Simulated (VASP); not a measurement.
# InSbO2 (Pma2) in VASP: single point with r2SCAN

Aim: the single point of InSbO2 with r2SCAN.

Everything below comes from runs of VASP 6.6.1. Logs are shortened: lines on timing, memory, paths and dates and some standing lists are left out, and cuts for length are marked.

### 1 Starting point

The structure is orthorhombic, space group Pma2 (No. 28). Conventional cell: a = 4.253 Å, b = 5.968 Å, c = 6.829 Å, α = 90.00°, β = 90.00°, γ = 90.00°. In (site symmetry m) is surrounded by 2 O at 2.43 Å. Sb (site symmetry m) has 4 O at 1.96 to 2.22 Å as nearest neighbours. O (site symmetry m) has 1 Sb at 1.96 Å as nearest neighbours. O (site symmetry m) has 3 Sb at 2.05 to 2.22 Å as nearest neighbours.

The cell was built by a generator and needn't be a form met in nature.

### 2 Single point, r2SCAN

The input, INCAR:

```
SYSTEM = InSbO2
  ALGO = Normal
  EDIFF = 1E-6
  ENCUT = 520
  ISIF = 2
  ISMEAR = 0
  KPAR = 4
  LASPH = .True.
  LCHARG = .False.
  LMIXTAU = .True.
  LREAL = .False.
  LWAVE = .False.
  METAGGA = R2SCAN
  NBANDS = 40
  NELM = 150
  PREC = Accurate
  SIGMA = 0.03
```

The input, KPOINTS:

```
k-points
0
Gamma
  6 4 4
  0 0 0
```

The input, POSCAR:

```
InSbO2
1.0
    4.2529900000      0.0000000000      0.0000000000
    0.0000000000      5.9679600000      0.0000000000
    0.0000000000      0.0000000000      6.8287600000
In Sb O
2 2 4
Direct
    0.7500000000      0.2697150000      0.2576720000
    0.2500000000      0.7302850000      0.2576720000
    0.7500000000      0.7785840000      0.8115340000
    0.2500000000      0.2214160000      0.8115340000
    0.7500000000      0.6970470000      0.0894250000
    0.7500000000      0.1203260000      0.8415260000
    0.2500000000      0.3029530000      0.0894250000
    0.2500000000      0.8796740000      0.8415260000
```

Potentials or basis: VASP PAW PBE potentials, release 64 (In_d, Sb, O).

The run is started by

```
$ cat potpaw_PBE.64/In_d/POTCAR potpaw_PBE.64/Sb/POTCAR potpaw_PBE.64/O/POTCAR > POTCAR
$ mpirun -np 4 vasp_std > vasp.out
```

OUTCAR:

```text
SYSTEM = InSbO2
   EDIFF = 1E-6
   ENCUT = 520
   ISIF = 2
   ISMEAR = 0
   LASPH = .True.
   LREAL = .False.
   METAGGA = R2SCAN
   NELM = 150
   PREC = Accurate

 ion  position               nearest neighbor table
   1  0.750  0.270  0.258-   7 2.43   7 2.43   5 2.80   6 2.98   2 3.48   2 3.48   4 3.73   4 3.73
                             2 3.86   2 3.86
   2  0.250  0.730  0.258-   5 2.43   5 2.43   7 2.80   8 2.98   1 3.48   1 3.48   3 3.73   3 3.73
                             1 3.86   1 3.86
   3  0.750  0.779  0.812-   5 1.96   6 2.05   8 2.22   8 2.22   4 3.39   4 3.39   2 3.73   2 3.73

   4  0.250  0.221  0.812-   7 1.96   8 2.05   6 2.22   6 2.22   3 3.39   3 3.39   1 3.73   1 3.73

   5  0.750  0.697  0.089-   3 1.96   2 2.43   2 2.43   1 2.80
   6  0.750  0.120  0.842-   3 2.05   4 2.22   4 2.22   1 2.98
   7  0.250  0.303  0.089-   4 1.96   1 2.43   1 2.43   2 2.80
   8  0.250  0.880  0.842-   4 2.05   3 2.22   3 2.22   2 2.98

  LATTYP: Found a simple orthorhombic cell.
 ALAT       =     4.2529900000
 B/A-ratio  =     1.4032386627
 C/A-ratio  =     1.6056374457

  Lattice vectors:

 A1 = (   4.2529900000,   0.0000000000,   0.0000000000)
 A2 = (   0.0000000000,   5.9679600000,   0.0000000000)
 A3 = (   0.0000000000,   0.0000000000,   6.8287600000)

Analysis of symmetry for initial positions (statically):
=====================================================================
 Subroutine PRICEL returns:
 Original cell was already a primitive cell.

 Routine SETGRP: Setting up the symmetry group for a
 simple orthorhombic supercell.

 Subroutine GETGRP returns: Found  4 space group operations
 (whereof  2 operations were pure point group operations)
 out of a pool of  8 trial point group operations.

The static configuration has the point symmetry C_2 .
 The point group associated with its full space group is C_2v.

Analysis of symmetry for dynamics (positions and initial velocities):
=====================================================================
 Subroutine PRICEL returns:
 Original cell was already a primitive cell.

 Routine SETGRP: Setting up the symmetry group for a
 simple orthorhombic supercell.

 Subroutine GETGRP returns: Found  4 space group operations
 (whereof  2 operations were pure point group operations)
 out of a pool of  8 trial point group operations.

The dynamic configuration has the point symmetry C_2 .
 The point group associated with its full space group is C_2v.

 Subroutine INISYM returns: Found  4 space group operations
 (whereof  2 operations are pure point group operations),
[... 111 lines left out ...]
   NSW    =      0    number of steps for IOM
   IBRION =     -1    ionic relax: 0-MD 1-quasi-New 2-CG
   NFREE  =      0    steps in history (QN), initial steepest desc. (CG)
   ISIF   =      2    stress and relaxation
   ISYM   =      2    0-nonsym 1-usesym 2-fastsym
   POTIM  = 0.5000    time-step for ionic-motion
   TEBEG  =    0.0;   TEEND  =   0.0 temperature during run
   PSTRESS=    0.0 pullay stress
   NELECT =      60.0000    total number of electrons
   NUPDOWN=      -1.0000    fix difference up-down
   EMIN   =  10.00;   EMAX   =-10.00  energy-range for DOS
   EFERMI =   0.00;   METHOD = LEGACY
   ISMEAR =     0;   SIGMA  =   0.03  broadening in eV -4-tet -1-fermi 0-gaus
   EFERMI_NEDOS =   21; number of points for ismear=-14 and -15
   IALGO  =     38    algorithm
   IMIX   =      4    mixing-type and parameters
     AMIX     =   0.40;   BMIX     =  1.00
     AMIX_MAG =   1.60;   BMIX_MAG =  1.00
  volume/ion in A,a.u.               =      21.67       146.21
  Fermi-wavevector in a.u.,A,eV,Ry     =   1.149488  2.172218 17.977695  1.321323
  Thomas-Fermi vector in A             =   2.286158
   LORBIT       =      0    0 simple, 1 ext, 2 COOP (PROOUT), +10 PAW based schemes
   METAGGA = R2SCAN    functional components
   LHFCALC =     F    Hartree Fock is set to
   AEXX    =    0.0000 exact exchange contribution
   IVDW    =     0    specifies the selected vdW correction
   LEPSILON=     F    determine dielectric tensor
   LRPA    =     F    only Hartree local field effects (RPA)
 non-spin polarized calculation
 Gauss-broadening in eV      SIGMA  =   0.03
  energy-cutoff  :      520.00
  volume of cell :      173.33
 maximum number of plane-waves:      4720
 NGX is ok and might be reduce to    32
   NGX = 15   NGY = 23   NGZ = 25

 number of electron      60.0000004 magnetization

 Free energy of the ion-electron system (eV)
  ---------------------------------------------------
  ext. energy  EPLUGINS =         0.00000000
  ---------------------------------------------------
  free energy    TOTEN  =      -129.74381760 eV

  energy without entropy =     -129.74381760  energy(sigma->0) =     -129.74381760

 E-fermi :   4.0341     XC(G=0):  -9.4062

 val. band max:        3.9102239739   @ k =   0.0000   0.0000   0.0000
 cond. band min:       5.4784386271   @ k =   0.5000   0.5000   0.5000
 fundamental gap:      1.5682146531
 Fermi energy:         4.0340946620

 k-point     1 :       0.0000    0.0000    0.0000
  band No.  band energies     occupation
      1     -17.0963      2.00000
      2     -15.3015      2.00000
      3     -15.0727      2.00000
      4     -14.9142      2.00000
      5     -10.1164      2.00000
      6     -10.0811      2.00000
[... 1021 lines left out ...]
     39      10.2845      0.00000
     40      10.2845      0.00000

 [... further k-points ...]
[... 5 lines left out ...]
  --------------------------------------------------------------------------------------
  -------------------------------------------------------------------------------------
  Total       -3.8941862     -3.2060883     -2.9246886      0.0000000      0.0000000      0.0000000
  in kB      -35.9969068    -29.6362972    -27.0351074      0.0000000      0.0000000      0.0000000
  external PRESSURE =     -30.8894371 kB  Pullay stress =       0.0000000 kB

 VOLUME and BASIS-vectors are now :
 -----------------------------------------------------------------------------
  energy-cutoff  :      520.00
  volume of cell :      173.33
      direct lattice vectors                 reciprocal lattice vectors
     4.252990000  0.000000000  0.000000000     0.235128698  0.000000000  0.000000000
     0.000000000  5.967960000  0.000000000     0.000000000  0.167561445  0.000000000
     0.000000000  0.000000000  6.828760000     0.000000000  0.000000000  0.146439471

 POSITION                                       TOTAL-FORCE (eV/Angst)
 -----------------------------------------------------------------------------------
      3.18974      1.60965      1.75958         0.000000      0.053189     -0.205476
      1.06325      4.35831      1.75958         0.000000     -0.053189     -0.205476
      3.18974      4.64656      5.54177        -0.000000      0.349256      0.489341
      1.06325      1.32140      5.54177         0.000000     -0.349256      0.489341
      3.18974      4.15995      0.61066         0.000000      0.076370     -0.354418
      3.18974      0.71810      5.74658         0.000000     -0.256972      0.070553
      1.06325      1.80801      0.61066         0.000000     -0.076370     -0.354418
      1.06325      5.24986      5.74658         0.000000      0.256972      0.070553
 -----------------------------------------------------------------------------------
    total drift:                                0.000000      0.000000     -0.001372

  FREE ENERGIE OF THE ION-ELECTRON SYSTEM (eV)
  ---------------------------------------------------
  free  energy   TOTEN  =      -129.7438176010 eV

  energy  without entropy=     -129.7438176010  energy(sigma->0) =     -129.74381760
```

stdout:

```text
POSCAR found type information on POSCAR InSbO
 POSCAR found :  3 types and       8 ions
 scaLAPACK will be used
 -----------------------------------------------------------------------------
|                                                                             |
|                                                                             |
|     You enforced a specific xc type in the INCAR file but a different       |
|     I HOPE YOU KNOW WHAT YOU ARE DOING!                                     |
|                                                                             |
 -----------------------------------------------------------------------------

 LDA part: xc-table for (None), standard interpolation
 POSCAR, INCAR and KPOINTS ok, starting setup
 FFT: planning ... GRIDC
 FFT: planning ... GRID_SOFT
 FFT: planning ... GRID
 WAVECAR not read
 entering main loop
```

It took 4.8 min on 4 MPI ranks of Intel Xeon Platinum 8375C at 2.90GHz (Ice Lake), shared host; peak memory 0.44 GiB.

What came out:

```yaml
Free_energy: -129.7438 eV
Pressure: -3.1 GPa
Largest_force: 0.601 eV/Å
Band_gap_on_the_k_mesh: 1.57 eV, indirect (least direct gap 1.90 eV)
```

Forces on the atoms (eV/Å):
```
In   0.000  0.053 -0.205
In   0.000 -0.053 -0.205
Sb   0.000  0.349  0.489
Sb   0.000 -0.349  0.489
O    0.000  0.076 -0.354
O    0.000 -0.257  0.071
O    0.000 -0.076 -0.354
O    0.000  0.257  0.071
```

Levels at points of the mesh, in eV from the valence-band top:
| k point | band 26 | band 27 | band 28 | band 29 | band 30 | band 31 | band 32 | band 33 | band 34 | band 35 |
| --- | --- | --- | --- | --- | --- | --- | --- | --- | --- | --- |
| (0.00, 0.00, 0.00) | -2.65 | -2.53 | -1.72 | -0.93 | 0.00 | 1.93 | 2.57 | 3.36 | 4.66 | 4.93 |
| (0.50, 0.00, 0.00) | -2.60 | -2.00 | -2.00 | -0.53 | -0.53 | 3.33 | 3.33 | 3.61 | 3.61 | 4.17 |
| (0.00, 0.50, 0.00) | -2.90 | -2.15 | -1.88 | -0.93 | -0.54 | 2.30 | 3.42 | 3.76 | 4.70 | 4.74 |
| (0.50, 0.50, 0.00) | -2.77 | -1.98 | -1.98 | -0.55 | -0.55 | 2.42 | 2.42 | 2.51 | 2.51 | 4.68 |
| (0.00, 0.00, 0.50) | -2.66 | -2.53 | -1.73 | -1.41 | -0.22 | 1.82 | 2.62 | 4.19 | 4.33 | 4.37 |
| (0.50, 0.00, 0.50) | -2.50 | -1.80 | -1.80 | -0.78 | -0.78 | 2.89 | 2.89 | 3.39 | 3.39 | 4.11 |
| (0.00, 0.50, 0.50) | -2.91 | -1.90 | -1.79 | -1.61 | -1.11 | 2.27 | 3.32 | 3.82 | 4.43 | 4.72 |
| (0.50, 0.50, 0.50) | -2.80 | -1.83 | -1.83 | -0.66 | -0.66 | 1.57 | 1.57 | 2.74 | 2.74 | 5.57 |

Caveat: the PAW data sets were made with another functional, which shifts forces and pressure a little; spin-orbit coupling is left out, which moves the levels of the heavy elements.
